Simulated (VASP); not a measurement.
# A VASP study of MnS (Alabandite) (AM05 + U): structure first, properties next, part 8 of 10

Aim: relax MnS (Alabandite), then compute properties on the relaxed cell. The start is a cell from a database of measured crystal structures.

VASP 6.6.1, plane waves and PAW; the level of theory is named at each step.

Still holding for the runs below: The magnetic order is the lowest of the few collinear ones that converged above; longer or canted patterns were not tried. The cell is doubled for it, so bands and modes from the zone boundary of the chemical cell fold onto Γ and the labels are those of the larger cell.

So far. Step 8 (Band structure (AM05 + U)): The path finds the gap of the mesh within 0.02 eV, so the mesh comes close to both band edges. Step 9 (Density of states (AM05 + U)): The gap on this mesh is 2.45 eV, over the 2.31 eV of the band run, since this mesh misses a band edge. In the top eV of the valence band the largest shares in the PAW spheres are S p 42 % and Mn d 22 %; in the lowest eV of the conduction band, Mn d 46 % and Mn s 9 %. The relaxed cell has a = 3.687, c = 8.995 Å (conventional setting).

### 10. Core-level energies (AM05 + U)

Level of this step: AM05, DFT+U (Mn d 5 eV), spin-polarised from an antiferromagnetic start; plane waves and PAW (Mn_pv, S) (VASP).

Core levels shift with the potential at each site, so they tell like atoms on unlike sites apart.

File INCAR:

```
SYSTEM = MnS
PREC = Accurate
ENCUT = 400
EDIFF = 1E-06
NELM = 100
ISMEAR = 0
SIGMA = 0.05
LREAL = .FALSE.
ALGO = Normal
GGA = AM
NBANDS = 27
ISPIN = 2
MAGMOM = 4.547 -4.547 0 0
LDAU = .TRUE.
LDAUTYPE = 2
LDAUL = 2 -1
LDAUU = 5 0
LDAUJ = 0 0
LDAUPRINT = 1
LASPH = .TRUE.
LMAXMIX = 4
LORBIT = 11
LWAVE = .FALSE.
LCHARG = .FALSE.
KPAR = 4
ICORELEVEL = 1
```

File POSCAR:

```
MnS
1.0
    0.0000000000      2.6069412268      2.6069412268
    2.6069412268      0.0000000000      2.6069412268
    5.2002413406      5.2002413406      0.0136411129
Mn S
2 2
Direct
    0.0000000000      0.0000000000      0.0000000000
    0.0000000000      0.0000000000      0.5000000000
    0.5000000000      0.5000000000      0.2500000000
    0.5000000000      0.5000000000      0.7500000000
```

File KPOINTS:

```
Automatic mesh
0
Gamma
6 6 6
0 0 0
```

PAW data sets: Mn_pv and S (PBE family, release 64).

Launch:

```sh
> mpirun -np 4 vasp_std
```

The log of the run:

```text
[... set-up lines as in an earlier step ...]
 entering main loop
       N       E                     dE             d eps       ncg     rms          rms(c)
DAV:   1     0.339843685061E+03    0.33984E+03   -0.18549E+04  3808   0.126E+03
DAV:   2     0.508722179888E+00   -0.33933E+03   -0.32781E+03  3515   0.380E+02
DAV:   3    -0.239322989989E+02   -0.24441E+02   -0.24150E+02  4121   0.107E+02
DAV:   4    -0.245327228284E+02   -0.60042E+00   -0.59901E+00  4019   0.173E+01
DAV:   5    -0.245436041980E+02   -0.10881E-01   -0.10879E-01  4132   0.258E+00    0.151E+01
DAV:   6    -0.248832497845E+02   -0.33965E+00   -0.16361E+01  3510   0.439E+01    0.159E+01
DAV:   7    -0.259106281859E+02   -0.10274E+01   -0.32769E+00  3854   0.127E+01    0.924E+00
DAV:   8    -0.258850552043E+02    0.25573E-01   -0.31154E-01  3933   0.454E+00    0.524E+00
DAV:   9    -0.259369880723E+02   -0.51933E-01   -0.47632E-02  3859   0.253E+00    0.602E-01
DAV:  10    -0.259422921564E+02   -0.53041E-02   -0.12175E-02  4234   0.156E+00    0.337E-01
DAV:  11    -0.259426785348E+02   -0.38638E-03   -0.19339E-03  4074   0.289E-01    0.218E-01
DAV:  12    -0.259428058848E+02   -0.12735E-03   -0.21123E-04  4048   0.105E-01    0.817E-02
DAV:  13    -0.259428158525E+02   -0.99677E-05   -0.17157E-05  4205   0.379E-02    0.249E-02
DAV:  14    -0.259428204575E+02   -0.46050E-05   -0.41197E-06  3349   0.189E-02    0.826E-03
DAV:  15    -0.259428220211E+02   -0.15635E-05   -0.31289E-06  3233   0.141E-02    0.476E-03
DAV:  16    -0.259428222091E+02   -0.18802E-06   -0.65512E-07  1977   0.658E-03
   1 F= -.25942822E+02 E0= -.25942822E+02  d E =-.839746E-16  mag=    -0.0000
```

Run time: 42 s. Hardware: 4 MPI ranks of AMD EPYC 7R43, shared host; peak memory 0.76 GiB.

Parts of OUTCAR (step 10):

```text
   NELECT =      38.0000    total number of electrons

atom =   1  type =  1  l = 2

 onsite density matrix

spin component  1

  0.9354 -0.0001 -0.0008 -0.0001 -0.0000
 -0.0001  0.9354 -0.0004  0.0001  0.0007
 -0.0008 -0.0004  0.9566 -0.0004 -0.0000
 -0.0001  0.0001 -0.0004  0.9354 -0.0007
 -0.0000  0.0007 -0.0000 -0.0007  0.9566

spin component  2

 occupancies and eigenvectors

  o =  0.0147  v =  0.0000  0.0000  0.0000  0.0000  0.0000 -0.8164 -0.4083  0.0153 -0.4081 -0.0000      0.0000  0.0000  0.0000  0.0000  0.0000  0.0000  0.0000  0.0000  0.0000  0.0000
  o =  0.0147  v =  0.0000  0.0000  0.0000  0.0000  0.0000 -0.0001  0.7070  0.0000 -0.7071  0.0153      0.0000  0.0000  0.0000  0.0000  0.0000  0.0000  0.0000  0.0000  0.0000  0.0000
  o =  0.0147  v =  0.0000  0.0000  0.0000  0.0000  0.0000  0.5774 -0.5774  0.0000 -0.5774  0.0000      0.0000  0.0000  0.0000  0.0000  0.0000  0.0000  0.0000  0.0000  0.0000  0.0000
  o =  0.0801  v =  0.0000  0.0000  0.0000  0.0000  0.0000  0.0000  0.0109  0.0001 -0.0109 -0.9999      0.0000  0.0000  0.0000  0.0000  0.0000  0.0000  0.0000  0.0000  0.0000  0.0000
  o =  0.0801  v =  0.0000  0.0000  0.0000  0.0000  0.0000 -0.0125 -0.0063 -0.9999 -0.0063 -0.0001      0.0000  0.0000  0.0000  0.0000  0.0000  0.0000  0.0000  0.0000  0.0000  0.0000
  o =  0.9353  v =  0.8156  0.4078  0.0458  0.4078 -0.0000  0.0000  0.0000  0.0000  0.0000  0.0000      0.0000  0.0000  0.0000  0.0000  0.0000  0.0000  0.0000  0.0000  0.0000  0.0000
  o =  0.9353  v = -0.0000  0.7064 -0.0000 -0.7064 -0.0458  0.0000  0.0000  0.0000  0.0000  0.0000      0.0000  0.0000  0.0000  0.0000  0.0000  0.0000  0.0000  0.0000  0.0000  0.0000
  o =  0.9355  v = -0.5774  0.5774  0.0000  0.5774  0.0000  0.0000  0.0000  0.0000  0.0000  0.0000      0.0000  0.0000  0.0000  0.0000  0.0000  0.0000  0.0000  0.0000  0.0000  0.0000
  o =  0.9567  v =  0.0000  0.0324 -0.0000 -0.0324  0.9989  0.0000  0.0000  0.0000  0.0000  0.0000      0.0000  0.0000  0.0000  0.0000  0.0000  0.0000  0.0000  0.0000  0.0000  0.0000
  o =  0.9567  v =  0.0374  0.0187 -0.9989  0.0187 -0.0000  0.0000  0.0000  0.0000  0.0000  0.0000      0.0000  0.0000  0.0000  0.0000  0.0000  0.0000  0.0000  0.0000  0.0000  0.0000

atom =   2  type =  1  l = 2

 onsite density matrix

spin component  1

spin component  2

 occupancies and eigenvectors

  o =  0.0147  v = -0.8164 -0.4084  0.0153 -0.4080 -0.0000  0.0000  0.0000  0.0000  0.0000  0.0000      0.0000  0.0000  0.0000  0.0000  0.0000  0.0000  0.0000  0.0000  0.0000  0.0000
  o =  0.0147  v = -0.0003  0.7069  0.0000 -0.7072  0.0153  0.0000  0.0000  0.0000  0.0000  0.0000      0.0000  0.0000  0.0000  0.0000  0.0000  0.0000  0.0000  0.0000  0.0000  0.0000
  o =  0.0147  v = -0.5774  0.5774 -0.0000  0.5774 -0.0000  0.0000  0.0000  0.0000  0.0000  0.0000      0.0000  0.0000  0.0000  0.0000  0.0000  0.0000  0.0000  0.0000  0.0000  0.0000
  o =  0.0801  v =  0.0000 -0.0109 -0.0000  0.0109  0.9999  0.0000  0.0000  0.0000  0.0000  0.0000      0.0000  0.0000  0.0000  0.0000  0.0000  0.0000  0.0000  0.0000  0.0000  0.0000
  o =  0.0801  v =  0.0125  0.0063  0.9999  0.0063  0.0000  0.0000  0.0000  0.0000  0.0000  0.0000      0.0000  0.0000  0.0000  0.0000  0.0000  0.0000  0.0000  0.0000  0.0000  0.0000
  o =  0.9353  v =  0.0000  0.0000  0.0000  0.0000  0.0000  0.8156  0.4078  0.0458  0.4078  0.0000      0.0000  0.0000  0.0000  0.0000  0.0000  0.0000  0.0000  0.0000  0.0000  0.0000
  o =  0.9353  v =  0.0000  0.0000  0.0000  0.0000  0.0000  0.0000  0.7064  0.0000 -0.7064 -0.0458      0.0000  0.0000  0.0000  0.0000  0.0000  0.0000  0.0000  0.0000  0.0000  0.0000
  o =  0.9355  v =  0.0000  0.0000  0.0000  0.0000  0.0000 -0.5774  0.5774  0.0000  0.5774 -0.0000      0.0000  0.0000  0.0000  0.0000  0.0000  0.0000  0.0000  0.0000  0.0000  0.0000
  o =  0.9567  v =  0.0000  0.0000  0.0000  0.0000  0.0000  0.0000  0.0324 -0.0000 -0.0324  0.9989      0.0000  0.0000  0.0000  0.0000  0.0000  0.0000  0.0000  0.0000  0.0000  0.0000
  o =  0.9567  v =  0.0000  0.0000  0.0000  0.0000  0.0000  0.0374  0.0187 -0.9989  0.0187 -0.0000      0.0000  0.0000  0.0000  0.0000  0.0000  0.0000  0.0000  0.0000  0.0000  0.0000

 the core state eigenenergies are
   1-  1s  -6416.4006  2s   -730.9462  2p   -617.2042  3s    -73.0380
   2-  1s  -6416.4006  2s   -730.9462  2p   -617.2042  3s    -73.0380
   3-  1s  -2392.7790  2s   -198.9464  2p   -143.7093
   4-  1s  -2392.7790  2s   -198.9464  2p   -143.7093

 E-fermi :   6.0022

 spin component 1
 k-point     1 :       0.0000    0.0000    0.0000
  band No.  band energies     occupation
    ...
     15       4.8989      1.00000
     16       4.8989      1.00000
     17       5.0565      1.00000
     18       5.0565      1.00000
     19       5.0936      1.00000
     20       8.8468      0.00000
     21       9.3455      0.00000
     22       9.3455      0.00000
     23       9.3973      0.00000
     24       9.6411      0.00000
    ...

 k-point     2 :       0.1667    0.0000    0.0000
  band No.  band energies     occupation
    ...
     15       3.5452      1.00000
     16       3.8532      1.00000
     17       4.2863      1.00000
     18       5.3458      1.00000
     19       5.3527      1.00000
     20       8.9639      0.00000
     21       9.3186      0.00000
     22       9.6335      0.00000
     23       9.8695      0.00000
     24       9.9343      0.00000
    ...

  Total        0.0118501      0.0118501      0.0118501     -0.0243163      0.0243163      0.0243163
  in kB        0.2689603      0.2689603      0.2689603     -0.5519022      0.5519022      0.5519022
  external PRESSURE =       0.2689603 kB  Pullay stress =       0.0000000 kB

 POSITION                                       TOTAL-FORCE (eV/Angst)
 -----------------------------------------------------------------------------------
      0.00000      0.00000      0.00000        -0.000000     -0.000000     -0.000000
      2.60012      2.60012      0.00682         0.000000      0.000000      0.000000
      2.60353      2.60353      2.61035        -0.000000     -0.000000     -0.000000
      5.20365      5.20365      2.61717         0.000000      0.000000     -0.000000
 -----------------------------------------------------------------------------------
    total drift:                                0.000000      0.000000     -0.000000

  FREE ENERGIE OF THE ION-ELECTRON SYSTEM (eV)
  ---------------------------------------------------
  free  energy   TOTEN  =       -25.9428222091 eV

  energy  without entropy=      -25.9428222091  energy(sigma->0) =      -25.94282221

[... 11 parts as in an earlier step ...]

[... 7 further parts left out ...]
```

These are scalar-relativistic Kohn-Sham levels of the ground state, with no core hole, so they are not binding energies.

Numbers from this step:

| Property | Result |
| --- | --- |
| SCF cycles | 16 |
| bands | 27 |
| irreducible k-points | 32 |
| free energy (TOTEN) | -25.94 eV |
| Fermi energy | 6.002 eV |
| pressure | 0.02690 GPa |
| valence top at k | 0, 0, 0.5 |
| conduction bottom at k | 0.5, 0, 0 |
| least direct gap at k | 0.5, 0, 0 |
| gap on the k-mesh | 2.314 eV |
| least direct gap on the k-mesh | 2.846 eV |

Kohn-Sham core levels. Core levels, by row:

| atom | shell | level below the valence-band top (eV) |
| --- | --- | --- |
| Mn1 | 1s | 6422 |
| Mn1 | 2s | 736.7 |
| Mn1 | 2p | 622.9 |
| Mn1 | 3s | 78.77 |
| Mn2 | 1s | 6422 |
| Mn2 | 2s | 736.7 |
| Mn2 | 2p | 622.9 |
| Mn2 | 3s | 78.77 |
| S3 | 1s | 2399 |
| S3 | 2s | 204.7 |
| S3 | 2p | 149.4 |
| S4 | 1s | 2399 |
| S4 | 2s | 204.7 |
| S4 | 2p | 149.4 |

Atoms of one element give levels within 0.1 eV of each other.

(Continued in part 9 of 10.)

[Lines on the potential files, build, host, timing and source positions are cut from VASP's logs without a mark.]

[Logs are printed without paths, hosts, clocks, repeated set-up lines and the standing remarks that a program may print on its own settings, such as how far it seeks lower states.]

[Hosts, paths, dates, database ids (printed as entryN), source tags and the programs' standing remarks are cut or masked in the printed files.]

[A measured line is paired with the nearest computed mode of its activity, which favours agreement.]

[In band tables of VASP the shares of atoms and orbitals are scaled to a sum of 1 inside the atoms' spheres.]
